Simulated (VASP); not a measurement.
Calculation: PBEsol GGA, VASP's PBE PAW potentials (set 64) (plane waves; VASP).

A VASP calculation is set up with these files.

**KPOINTS**
```
K-points
0
G
 6 6 6
```

### INCAR
```
SYSTEM  =  PbTe
PREC  =  Accurate; ENCUT  =  300; LREAL  =  .FALSE.
LASPH  =  .TRUE.
EDIFF  =  1E-6; NELM  =  100; ALGO  =  Normal
LMAXMIX  =  4
ISMEAR  =  -1; SIGMA  =  0.01
GGA  =  PS
ISIF  =  2
LWAVE  =  .FALSE.; LCHARG  =  .FALSE.
```

POSCAR:
```
PbTe
1
    0.0000000000     3.2300000000     3.2300000000
    3.2300000000     0.0000000000     3.2300000000
    3.2300000000     3.2300000000     0.0000000000
Te Pb
1 1
Direct
  0.5056390000   0.4986980000   0.5009290000
 -0.0056390000   0.0013020000  -0.0009290000
```

POTCAR, in this order: Te Pb_d (PBE.64 set). Program: vasp_std.

What VASP printed:

**OUTCAR**
```
 ion  position               nearest neighbor table
   1  0.506  0.499  0.501-   2 3.19   2 3.20   2 3.23   2 3.23   2 3.26   2 3.27
   2  0.994  0.001  0.999-   1 3.19   1 3.20   1 3.23   1 3.23   1 3.26   1 3.27
  LATTYP: Found a face centered cubic cell.
 ALAT       =     6.4600000000
 Subroutine PRICEL returns:
 Original cell was already a primitive cell.
 Subroutine GETGRP returns: Found  1 space group operations
The static configuration has the point symmetry C_1 .
The dynamic configuration has the point symmetry C_1 .
 Subroutine INISYM returns: Found  1 space group operations
 Subroutine IBZKPT returns following result:
 Found    112 irreducible k-points:

 Following reciprocal coordinates:
            Coordinates               Weight
  0.000000  0.000000  0.000000      1.000000
  0.166667  0.000000  0.000000      2.000000
  0.000000  0.166667  0.000000      2.000000
  0.000000  0.000000  0.166667      2.000000
  0.166667  0.166667  0.166667      2.000000
  0.333333  0.000000  0.000000      2.000000
  0.000000  0.333333  0.000000      2.000000
  0.000000  0.000000  0.333333      2.000000
  0.333333  0.333333  0.333333      2.000000
  0.500000  0.000000  0.000000      1.000000
  0.000000  0.500000  0.000000      1.000000
  0.000000  0.000000  0.500000      1.000000
  0.500000  0.500000  0.500000      1.000000
  0.166667  0.166667  0.000000      2.000000
  0.000000  0.166667  0.166667      2.000000
  0.166667  0.000000  0.166667      2.000000
  0.333333  0.166667  0.000000      2.000000
  0.000000  0.333333  0.166667      2.000000
  0.166667  0.000000  0.333333      2.000000
  0.166667  0.166667 -0.166667      2.000000
  0.333333  0.166667  0.333333      2.000000
  0.166667  0.333333  0.000000      2.000000
  0.166667 -0.166667 -0.166667      2.000000
  0.333333  0.333333  0.166667      2.000000
...
```

**OSZICAR**
```
       N       E                     dE             d eps       ncg     rms          rms(c)
DAV:   1     0.125307843456E+03    0.12531E+03   -0.69389E+03  3174   0.906E+02
DAV:   2    -0.360767098647E+00   -0.12567E+03   -0.12361E+03  3448   0.288E+02
DAV:   3    -0.821362046804E+01   -0.78529E+01   -0.77924E+01  3988   0.781E+01
DAV:   4    -0.837707228376E+01   -0.16345E+00   -0.16341E+00  4012   0.141E+01
DAV:   5    -0.838109963135E+01   -0.40273E-02   -0.40273E-02  3974   0.173E+00    0.341E+00
DAV:   6    -0.826681923624E+01    0.11428E+00   -0.26229E-01  4272   0.418E+00    0.213E+00
DAV:   7    -0.826049511172E+01    0.63241E-02   -0.77828E-02  3836   0.162E+00    0.881E-01
DAV:   8    -0.826070901316E+01   -0.21390E-03   -0.85970E-03  3706   0.106E+00    0.139E-01
DAV:   9    -0.826067100118E+01    0.38012E-04   -0.94509E-04  4422   0.338E-01    0.429E-02
DAV:  10    -0.826067544878E+01   -0.44476E-05   -0.92952E-05  3336   0.851E-02    0.221E-02
DAV:  11    -0.826067799634E+01   -0.25476E-05   -0.22383E-05  3884   0.359E-02    0.121E-02
DAV:  12    -0.826067783086E+01    0.16548E-06   -0.16140E-06  2472   0.111E-02
   1 F= -.82606778E+01 E0= -.82606778E+01  d E =-.592300E-11
```

**OUTCAR**
```
------------------------ aborting loop because EDIFF is reached ----------------------------------------
  FORCE on cell =-STRESS in cart. coord.  units (eV):
  Direction    XX          YY          ZZ          XY          YZ          ZX
  --------------------------------------------------------------------------------------
  Total       -0.2722131     -0.2430321     -0.2594424     -0.0003633      0.0041144     -0.0002381
  in kB       -6.4711591     -5.7774556     -6.1675684     -0.0086370      0.0978095     -0.0056597
  external PRESSURE =      -6.1387277 kB  Pullay stress =       0.0000000 kB
  volume of cell :       67.40
      direct lattice vectors                 reciprocal lattice vectors
     0.000000000  3.230000000  3.230000000    -0.154798762  0.154798762  0.154798762
     3.230000000  0.000000000  3.230000000     0.154798762 -0.154798762  0.154798762
     3.230000000  3.230000000  0.000000000     0.154798762  0.154798762 -0.154798762
  FREE ENERGIE OF THE ION-ELECTRON SYSTEM (eV)
  ---------------------------------------------------
  free  energy   TOTEN  =        -8.2606778309 eV

  energy  without entropy=       -8.2606778309  energy(sigma->0) =       -8.26067783
```
(Selected blocks of OUTCAR.)

At this cut-off the stress carries a Pulay error, which pulls relaxed volumes low.

The structure is a typed PbTe crystal (Fm-3m). The cell was not relaxed at this level, atoms are displaced from their ideal sites.
